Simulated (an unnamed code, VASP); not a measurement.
# Cross-check of PtF2 between VASP and the unnamed code

Wanted: the spread between two codes on one cell, functional and k mesh. The cell is generated by rule, not measured, and may not be a known phase. The cell comes out of the VASP series on this material, whose earlier steps may have relaxed, scaled or displaced it; both programs get it as it stands.

Method: plane waves, with VASP 6.6.1 beside it; band structure at PBEsol and band structure at PBEsol, spin-orbit coupling, in the unnamed code.

The structure was built from a prototype and need not be the compound's stable phase.

## Step 1: The structure

It takes space group P-3m1 (No. 164, trigonal). Conventional cell: a = 2.942 Å, b = 2.942 Å, c = 5.302 Å, α = 90.00°, β = 90.00°, γ = 120.00°. Nearest to Pt lie 6 F at 2.24 Å. Nearest to F lie 3 Pt at 2.24 Å. Farther neighbours and most contacts between anions are not listed.

Structure file:

```cif
data_structure
_symmetry_space_group_name_H-M 'P-3m1'
_symmetry_Int_Tables_number 164
_cell_length_a 2.9416
_cell_length_b 2.9416
_cell_length_c 5.3018
_cell_angle_alpha 90.000
_cell_angle_beta 90.000
_cell_angle_gamma 120.000
_cell_volume 39.73
loop_
_atom_site_label
_atom_site_type_symbol
_atom_site_symmetry_multiplicity
_atom_site_Wyckoff_symbol
_atom_site_fract_x
_atom_site_fract_y
_atom_site_fract_z
_atom_site_occupancy
Pt1 Pt 1 a 0.00000 0.00000 0.00000 1
F1 F 2 d 0.33333 0.66667 0.27530 1
```

## Step 2: unnamed code: band structure, PBEsol

The unnamed code runs on its default PAW (the set named soft_2) files.

Levels along a path test the potential and the projectors away from the mesh points.

File input.yaml:

```yaml
crystal:
  lattice:
    - [2.941561819, 0.0, 0.0]
    - [-1.470780909, 2.547467262, 0.0]
    - [0.0, 0.0, 5.30178]
  atoms:
    - { symbol: Pt, position: [0.0, 0.0, 0.0] }
    - { symbol: F, position: [0.333333333, 0.666666667, 0.2753036815] }
    - { symbol: F, position: [0.666666667, 0.333333333, 0.7246963185] }
hamiltonian:
  xc: pbesol
  pseudopotentials: { kind: paw }
kpoints:
  mp_grid: { grid: [16, 16, 8] }
  band_path:
    path:
      - [0.0, 0.0, 0.0]
      - [0.15217, 0.0, 0.0]
      - [0.30435, 0.0, 0.0]
      - [0.47826, 0.0, 0.0]
      - [0.46377, 0.07246, 0.0]
      - [0.4058, 0.18841, 0.0]
      - [0.35507, 0.28986, 0.0]
      - [0.28986, 0.28986, 0.0]
      - [0.17391, 0.17391, 0.0]
      - [0.07246, 0.07246, 0.0]
      - [0.0, 0.0, 0.04348]
      - [0.0, 0.0, 0.19565]
      - [0.0, 0.0, 0.34783]
      - [0.0, 0.0, 0.5]
      - [0.15217, 0.0, 0.5]
      - [0.32609, 0.0, 0.5]
      - [0.47826, 0.0, 0.5]
      - [0.45652, 0.08696, 0.5]
      - [0.4058, 0.18841, 0.5]
      - [0.35507, 0.28986, 0.5]
      - [0.27536, 0.27536, 0.5]
      - [0.17391, 0.17391, 0.5]
      - [0.05797, 0.05797, 0.5]
      - [0.5, 0.0, 0.45652]
      - [0.5, 0.0, 0.30435]
      - [0.5, 0.0, 0.13043]
      - [0.33333, 0.33333, 0.0]
      - [0.33333, 0.33333, 0.17391]
      - [0.33333, 0.33333, 0.32609]
      - [0.33333, 0.33333, 0.5]
    npoints: 1
scf:
  occupations: { method: gaussian, width: 0.02 }
  n_extra_bands: 7
output:
  forces: true
  stress: true
  eigenvalues: true
```

Started as:

```bash
$ dft run input.yaml --threads 2 --pin off --max-ram 4608MiB --backend cpu --events-out ev --progress --plain --runs-dir out
```

Numbers of over 12 decimals in the logs are rounded to 6 here.

Log:

```text
scf.n_extra_bands = 7 over 16 filled bands (N_el = 32.0): the run solves 23 bands
Engine: dft, aarch64-unknown-linux-gnu
Pseudopotentials: kind: paw
Pseudopotential: Pt, paw, valence charge 18, recommended cutoff 420 eV (normal), Pt.paw
Pseudopotential: F, paw, valence charge 7, recommended cutoff 420 eV (normal), F.paw
Functional definition: PBEsol
  exchange = pbesol_x
  correlation = pbesol_c
Crystal: 3 atoms, lattice volume = 39.729 Å³
Basis set: ecut = 420 eV, 761 PW (Γ), exchange–correlation on 40×40×72 points (8 copies of the dense FFT grid, shifted against one another)
Bands: 23, of which v1, the nominal top of the filled ones, is band 16 counted from 1 (15 counted from 0)
Symmetry: 12 space group operations
Space group: P-3m1 (ITA 164), of the structure as read, at distance tolerance 3.4e-5 Å
k-points: 213 of 2048
Non-local potential: Pt, projectors of the file, l = 0: 3, l = 1: 2, l = 2: 2, l = 3: 1
Non-local potential: F, projectors of the file, l = 0: 2, l = 1: 2, l = 2: 1
PAW form: soft (Blöchl's): semilocal exchange-correlation on the pseudo side does not see the compensation charge
PAW frozen core: Pt, regenerated for the run's functional, and the local potential with it (the file was generated under x = pbe(κ = 0.804, μ = 0.219515), c = pbe(β = 0.066725))
PAW frozen core: F, regenerated for the run's functional, and the local potential with it (the file was generated under x = pbe(κ = 0.804, μ = 0.219515), c = pbe(β = 0.066725))
PAW one-centre angular grid: Pt, 590 points (default); XC on 64 Gauss nodes
PAW one-centre angular grid: F, 110 points (default); XC on 64 Gauss nodes
Initial density: superposition of atomic densities (neutral atoms: chi_scale 0, normalization atom), corrected by the library's trained network
Initial wavefunctions: pseudopotential atomic-orbital guess
Functional: x = pbesol(κ = 0.804, μ = 0.123457), c = pbesol(β = 0.046)
SCF iter   1: F=—  HF=-13979.550845 eV  |F-HF|=—  |Δ(HF+E_count)|=         —  Δρ=2.47e-2  dr2=1.66e-1  ethr=1.77e-3  ⟨swp⟩=5.5  Hψ=22289  notcnv=0  defer=2
preconditioner: auto → LDOS  [metal: Δε(μ)=0.002 eV  Ē_g=17.034 eV  σ=0.020 eV  W_gap=0.05  n_scr=10 (ndim 8)  ℏωp=28.9 eV  f_vac=0.163  D(μ)=5.99/eV (n_scr^D=98)  β→1.0]
SCF iter   2: F=—  HF=-13979.528278 eV  |F-HF|=—  |Δ(HF+E_count)|=   2.26e-2  Δρ=1.12e-2  dr2=4.82e-2  ethr=5.18e-4  ⟨swp⟩=3.0  Hψ=10160  notcnv=0  defer=460
SCF iter   3: F=—  HF=-13979.524618 eV  |F-HF|=—  |Δ(HF+E_count)|=   3.66e-3  Δρ=9.42e-3  dr2=4.18e-2  ethr=1.51e-4  ⟨swp⟩=2.4  Hψ=7908  notcnv=0  defer=460
SCF iter   4: F=—  HF=-13979.520674 eV  |F-HF|=—  |Δ(HF+E_count)|=   3.94e-3  Δρ=6.32e-3  dr2=1.79e-2  ethr=1.31e-4  ⟨swp⟩=2.0  Hψ=5403  notcnv=0  defer=460
SCF iter   5: F=—  HF=-13979.518408 eV  |F-HF|=—  |Δ(HF+E_count)|=   2.27e-3  Δρ=2.03e-3  dr2=2.02e-3  ethr=5.58e-5  ⟨swp⟩=2.0  Hψ=5410  notcnv=0  defer=460
SCF iter   6: F=—  HF=-13979.518133 eV  |F-HF|=—  |Δ(HF+E_count)|=   2.75e-4  Δρ=4.84e-4  dr2=7.32e-5  ethr=6.32e-6  ⟨swp⟩=2.0  Hψ=6079  notcnv=0  defer=460
SCF iter   7: F=—  HF=-13979.518188 eV  |F-HF|=—  |Δ(HF+E_count)|=   5.58e-5  Δρ=1.35e-4  dr2=6.30e-6  ethr=2.29e-7  ⟨swp⟩=2.4  Hψ=7020  notcnv=0  defer=460
SCF iter   8: F=—  HF=-13979.518188 eV  |F-HF|=—  |Δ(HF+E_count)|=   5.37e-7  Δρ=3.02e-5  dr2=3.68e-7  ethr=1.97e-8  ⟨swp⟩=2.1  Hψ=6525  notcnv=0  defer=460
SCF iter   9: F=-13979.518188 eV  HF=-13979.518188 eV  |F-HF|=8.24e-9  |Δ(HF+E_count)|=   1.62e-8  Δρ=6.21e-6  dr2=9.80e-9  ethr=3.13e-10  ⟨swp⟩=9.5  Hψ=21027  notcnv=0
SCF 1 converged in 9 iterations: F = -13979.518188 eV  dr2 = 9.80e-9
  greatest PAW one-centre occupation: 1.000 electrons in one spin orbital (limit 2), on the Pt atom at site 0 (counted from 0), in its partial waves of l = 0
NSCF: frozen V_eff on 30 k-points
SCF converged after 9 iterations
Free energy (F): -13979.518188 eV
Harris-Foulkes:  -13979.518188 eV  (|F-HF|=8.24e-9)
Internal energy: -13979.516683 eV  (E = F + TS)
E sigma→0 (E₀):  -13979.517435 eV
Entropy (-TS):   -0.001505 eV (-0.502 meV/atom)
Fermi energy:    9.338153 eV
--- Per-component energies (eV) ---
  E_band       = -385.373354
  E_kinetic    = 1044.540555
  E_local      = -3700.110840  (includes V_loc(G=0)·N_el)
  E_nonlocal   = 355.107761
  E_hartree    = 1417.394353
  E_xc         = -412.794565
  E_vxc        = -498.883211  (∫ρ·V_xc dr)
  E_paw        = -9702.880884  (= ΣΔE_a)
  E_vpaw       = -420.821312  (= ΣTr[D̂ρ^β])
  E_aug_tail   = 0.004163  (compensation charges beyond the density's cutoff)
  E_ewald      = -2981.149092
  E_core_change = 0.371866  (= ΣΔE_core)
  E_smearing   = -0.001505  (= −TS)
  E_closure    = -0.000000  (closes the sum)
  Σ components = -13979.518188   (vs F -13979.518188, Δ=0.00e0)
--- Forces (eV/Å), atoms counted from 1 ---
  atom   1  Pt     0.00000000     0.00000000     0.00000000
  atom   2  F     -0.00000000    -0.00000000    -0.02706662
  atom   3  F      0.00000000     0.00000000     0.02706662
  max |Σ_I F_I| component: 2.31e-18 eV/Å
--- Stress (GPa, compression-positive) ---
        5.828480       0.000000      -0.000000
        0.000000       5.828480       0.000000
       -0.000000       0.000000       0.088480
  P = ⅓ Tr σ = 3.9151 GPa (39.151 kbar)
--- Band table (eV; the first three rows and the last of 213) ---
  k-point 0: bands = [... 12 lower, 6.4825, 7.0997, 7.0997, 9.0020, 9.0020, 9.5501, 16.6645, 19.9284, ... 3 higher]
  k-point 1: bands = [... 12 lower, 6.5352, 7.0998, 7.0998, 9.0094, 9.0094, 9.6652, 16.4133, 20.2410, ... 3 higher]
  k-point 2: bands = [... 12 lower, 6.6281, 7.0999, 7.0999, 9.0273, 9.0273, 9.9516, 15.8880, 20.9588, ... 3 higher]
  k-point 212: bands = [... 12 lower, 7.4086, 7.6475, 8.4104, 9.5780, 9.5840, 15.8572, 18.1075, 19.4673, ... 3 higher]
```

Wall time 11 s (2 threads of Arm Neoverse N1, shared host); peak memory 0.4 GiB.

Reading the cycles: dr2 is the Hartree energy of the density residual (eV), the measure of convergence; HF is the Harris–Foulkes estimate of the energy, which meets the free energy F at convergence.

## Step 3: VASP: band structure, PBEsol

The same cell, functional, mesh and smearing now go to VASP, with its own data sets and cutoff.

Lines of VASP's logs that name or quote its potential files are left out.

File INCAR:

```
SYSTEM = PtF2
PREC = Accurate
ENCUT = 520
EDIFF = 1E-06
NELM = 100
ISMEAR = 0
SIGMA = 0.02
LREAL = .FALSE.
ALGO = Normal
GGA = PS
NBANDS = 25
LASPH = .TRUE.
LORBIT = 11
LWAVE = .FALSE.
LCHARG = .FALSE.
KPAR = 4
ISIF = 2
```

File POSCAR:

```
PtF2
1.0
    2.9415618190      0.0000000000      0.0000000000
   -1.4707809090      2.5474672620      0.0000000000
    0.0000000000      0.0000000000      5.3017800000
Pt F
1 2
Direct
    0.0000000000      0.0000000000      0.0000000000
    0.3333333330      0.6666666670      0.2753036815
    0.6666666670      0.3333333330      0.7246963185
```

File KPOINTS:

```
Automatic mesh
0
Gamma
16 16 8
0 0 0
```

File KPOINTS_OPT:

```
Line mode
24
Line-mode
Reciprocal
  0.00000000   0.00000000   0.00000000 GAMMA
  0.50000000   0.00000000   0.00000000 M

  0.50000000   0.00000000   0.00000000 M
  0.33333333   0.33333333   0.00000000 K

  0.33333333   0.33333333   0.00000000 K
  0.00000000   0.00000000   0.00000000 GAMMA

  0.00000000   0.00000000   0.00000000 GAMMA
  0.00000000   0.00000000   0.50000000 A

  0.00000000   0.00000000   0.50000000 A
  0.50000000   0.00000000   0.50000000 L

  0.50000000   0.00000000   0.50000000 L
  0.33333333   0.33333333   0.50000000 H

  0.33333333   0.33333333   0.50000000 H
  0.00000000   0.00000000   0.50000000 A

  0.50000000   0.00000000   0.50000000 L
  0.50000000   0.00000000   0.00000000 M

  0.33333333   0.33333333   0.00000000 K
  0.33333333   0.33333333   0.50000000 H
```

Potentials, in the order of the species: Pt and F (PBE family, release 64).

Started as:

```bash
$ mpirun -np 4 vasp_std
```

Log:

```text
[banner, memory and clock lines left out]
running    4 mpi-ranks, on    1 nodes
 distrk:  each k-point on    1 cores,    4 groups
 distr:  one band on    1 cores,    1 groups

 POSCAR found type information on POSCAR PtF
 POSCAR found :  2 types and       3 ions
|                                                                             |
|               ----> ADVICE to this user running VASP <----                  |
|                                                                             |
|     You enforced a specific xc type in the INCAR file but a different       |
|     [... a line on the potential file left out ...]
|     I HOPE YOU KNOW WHAT YOU ARE DOING!                                     |
|                                                                             |

 LDA part: xc-table for (Slater+PW92), standard interpolation
 POSCAR, INCAR and KPOINTS ok, starting setup
 FFT: planning ... GRIDC
 FFT: planning ... GRID_SOFT
 FFT: planning ... GRID
 WAVECAR not read
 entering main loop
       N       E                     dE             d eps       ncg     rms          rms(c)
DAV:   1     0.135884171173E+03    0.13588E+03   -0.12965E+04 10810   0.917E+02
DAV:   2    -0.830795997068E+01   -0.14419E+03   -0.13867E+03 12885   0.243E+02
DAV:   3    -0.130606526542E+02   -0.47527E+01   -0.47134E+01 12936   0.407E+01
DAV:   4    -0.130899832299E+02   -0.29331E-01   -0.29327E-01 12897   0.349E+00
DAV:   5    -0.130902741108E+02   -0.29088E-03   -0.29088E-03 13247   0.356E-01    0.168E+01
DAV:   6    -0.118446740676E+02    0.12456E+01   -0.85371E+00 11690   0.228E+01    0.154E+01
DAV:   7    -0.113202157715E+02    0.52446E+00   -0.16148E+00 11650   0.120E+01    0.903E+00
DAV:   8    -0.113061102437E+02    0.14106E-01   -0.31486E-01 12263   0.421E+00    0.920E-01
DAV:   9    -0.112968942983E+02    0.92159E-02   -0.16069E-02 11792   0.966E-01    0.411E-01
DAV:  10    -0.112938782792E+02    0.30160E-02   -0.60609E-03 12218   0.614E-01    0.937E-02
DAV:  11    -0.112938317772E+02    0.46502E-04   -0.22237E-04 12993   0.117E-01    0.313E-02
DAV:  12    -0.112938321755E+02   -0.39829E-06   -0.33103E-05 12314   0.445E-02    0.957E-03
DAV:  13    -0.112938328438E+02   -0.66831E-06   -0.25748E-06 12212   0.107E-02
   1 F= -.11293833E+02 E0= -.11293065E+02  d E =-.153524E-02
 Start KPOINTS_OPT (optional k-point list driver)
k-point batch [1-213\216]
       N       E                     dE             ncg
DAV:   1     0.123649855947E+05   -0.14431E+06    10722
DAV:   2    -0.183317956873E+05   -0.30697E+05    12867
DAV:   3    -0.193192441846E+05   -0.98745E+03    12825
DAV:   4    -0.193264486692E+05   -0.72045E+01    13182
DAV:   5    -0.193265428171E+05   -0.94148E-01    13170
DAV:   6    -0.193265446656E+05   -0.18485E-02    13726
DAV:   7    -0.193265447043E+05   -0.38732E-04    12475
DAV:   8    -0.193265447053E+05   -0.99885E-06    10594
k-point batch [214-216\216]
       N       E                     dE             ncg
DAV:   1     0.159625201839E+06   -0.33703E+04      150
DAV:   2     0.159189576290E+06   -0.43563E+03      187
DAV:   3     0.159176178553E+06   -0.13398E+02      170
DAV:   4     0.159176077101E+06   -0.10145E+00      164
DAV:   5     0.159176075691E+06   -0.14102E-02      169
DAV:   6     0.159176075662E+06   -0.29023E-04      164
DAV:   7     0.159176075661E+06   -0.70911E-06      169
```

Parts of OUTCAR (step 3):

```text
ion  position               nearest neighbor table
   1  0.000  0.000  0.000-   2 2.24   3 2.24   2 2.24   3 2.24   3 2.24   2 2.24
   2  0.333  0.667  0.275-   1 2.24   1 2.24   1 2.24
   3  0.667  0.333  0.725-   1 2.24   1 2.24   1 2.24

  LATTYP: Found a hexagonal cell.
 ALAT       =     2.9415618190
 C/A-ratio  =     1.8023690564

 Subroutine GETGRP returns: Found 12 space group operations
 (whereof 12 operations were pure point group operations)

The static configuration has the point symmetry D_3d.

 Found    213 irreducible k-points:

   k-points           NKPTS =    213   k-points in BZ     NKDIM =    213   number of bands    NBANDS=     25

   dimension x,y,z NGX =    24 NGY =   24 NGZ =   40
   dimension x,y,z NGXF=    48 NGYF=   48 NGZF=   80

   ENCUT  =  520.0 eV  38.22 Ry    6.18 a.u.   5.47  5.47  9.86*2*pi/ulx,y,z

   NELECT =      24.0000    total number of electrons

 k-points in reciprocal lattice and weights: Automatic mesh
   0.00000000  0.00000000  0.00000000       0.000
   0.06250000  0.00000000  0.00000000       0.003
   0.12500000  0.00000000  0.00000000       0.003
   0.18750000  0.00000000  0.00000000       0.003
   0.25000000  0.00000000  0.00000000       0.003
   0.31250000  0.00000000  0.00000000       0.003
   0.37500000  0.00000000  0.00000000       0.003
   0.43750000  0.00000000  0.00000000       0.003
   0.50000000  0.00000000  0.00000000       0.001
[...]
0.37500000  0.25000000  0.50000000       0.003
   0.31250000  0.31250000  0.50000000       0.003

 average (electrostatic) potential at core
       1 -70.1470       2 -76.4943       3 -76.4943

 E-fermi :   3.4237

 k-point     1 :       0.0000    0.0000    0.0000
  band No.  band energies     occupation
    ...
      9       0.5808      2.00000
     10       1.1940      2.00000
     11       1.1940      2.00000
     12       3.0910      2.00000
     13       3.0910      2.00000
     14       3.6311      0.00000
     15      10.7563      0.00000
     16      14.0532      0.00000
     17      21.0587      0.00000
     18      22.3863      0.00000
    ...

 k-point     2 :       0.0625    0.0000    0.0000
  band No.  band energies     occupation
    ...
      9       0.6147      2.00000
     10       1.1759      2.00000
     11       1.2576      2.00000
     12       3.0899      2.00000
     13       3.1138      2.00000
     14       3.8035      0.00000
     15      10.9623      0.00000
     16      14.0757      0.00000
     17      21.1160      0.00000
     18      21.7723      0.00000
    ...

 k-point     3 :       0.1250    0.0000    0.0000
  band No.  band energies     occupation
    ...
      9       0.6547      2.00000
     10       1.1734      2.00000
     11       1.4313      2.00000
     12       3.0898      2.00000
     13       3.1779      2.00000
     14       4.2549      0.00000
     15      11.5360      0.00000
     16      14.1521      0.00000
     17      20.2390      0.00000
     18      21.4662      0.00000
    ...

  Total        1.4218036      1.4218036     -0.0141684      0.0000000      0.0000000     -0.0000000
  in kB       57.3379146     57.3379146     -0.5713784      0.0000000      0.0000000     -0.0000000
  external PRESSURE =      38.0348169 kB  Pullay stress =       0.0000000 kB

  energy-cutoff  :      520.00
  volume of cell :       39.73
      direct lattice vectors                 reciprocal lattice vectors
     2.941561819  0.000000000  0.000000000     0.339955460  0.196273376  0.000000000
    -1.470780909  2.547467262  0.000000000     0.000000000  0.392546752  0.000000000
     0.000000000  0.000000000  5.301780000     0.000000000  0.000000000  0.188615899

 POSITION                                       TOTAL-FORCE (eV/Angst)
 -----------------------------------------------------------------------------------
      0.00000      0.00000      0.00000         0.000000      0.000000     -0.000000
     -0.00000      1.69831      1.45960        -0.000000     -0.000000     -0.002243
      1.47078      0.84916      3.84218        -0.000000      0.000000      0.002243
 -----------------------------------------------------------------------------------
    total drift:                                0.000000     -0.000000     -0.000000

  FREE ENERGIE OF THE ION-ELECTRON SYSTEM (eV)
  ---------------------------------------------------
  free  energy   TOTEN  =       -11.2938328438 eV

  energy  without entropy=      -11.2922976066  energy(sigma->0) =      -11.29306523

 total charge
# of ion       s       p       d       tot
------------------------------------------
    1        0.409   0.383   8.032   8.824
    2        1.751   4.217   0.000   5.968
    3        1.751   4.217   0.000   5.968
--------------------------------------------------
tot          3.911   8.817   8.032  20.760

[... 3 further parts left out ...]
```

The PAW data sets were made with PBE, which is usual practice but a small mismatch for other functionals.

## Step 4: Comparison

Known differences besides the PAW data sets themselves: the data sets hold 32 valence electrons in the unnamed code (default PAW (the set named soft_2) files) and 24 in VASP; the cutoff is 420 eV in the unnamed code and 520 eV in VASP; the unnamed code makes its cores anew for this functional, VASP keeps those of its PBE data sets. Total energies have different zeros and are not compared.

Both answers:

```
      quantity  unnamed  VASP  difference
pressure (GPa)    3.92  3.80       +0.11
```

At this near-relaxed geometry the largest component of a force difference is 25 meV/Å. Levels from 3 eV below to 2 eV above the Fermi level differ by 7 meV r.m.s. and 15 meV at most; each VASP level is matched to the nearest of the unnamed code, which flatters the figure a little. The unnamed code's pressure holds a Pulay correction of 0.68 GPa; VASP's holds none.

[end of part 1 of 2]

[Lines on the potential files, build, host, timing and source positions are cut from VASP's logs without a mark.]

[Logs are printed without paths, hosts, clocks, repeated set-up lines and the standing remarks that a program may print on its own settings, such as how far it seeks lower states.]

[Hosts, paths, dates, database ids (printed as entryN), source tags and the programs' standing remarks are cut or masked in the printed files.]
